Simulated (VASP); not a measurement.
Calculation: PBEsol GGA, VASP's PBE PAW potentials (set 64) (plane waves; VASP 6.6.1). For the first row: Settings: 520 eV cut-off, 13×13×7 Γ-centred mesh, first-order Methfessel-Paxton smearing of 0.10 eV, potentials Mg.

| system | energy (eV/atom) |
|---|---|
| Mg (hcp) | -1.7188 |
| Mg atom | -0.0020 |

The Mg atom is a closed-shell singlet with no net spin, computed in a large box without symmetry; no zero-point energy is added.

VASP counts energies from the potential's non-spin-polarised reference atom, so the closed-shell Mg atom lies close to zero. The cohesive energy is -0.0020 − (-1.7188) = 1.717 eV/atom. Measured: 1.510 eV/atom at 0 K (as given by Kittel, Introduction to Solid State Physics (2005); 0 K, 1 atm; zero-point vibration energy not added).

The solid is Mg in the hcp structure.
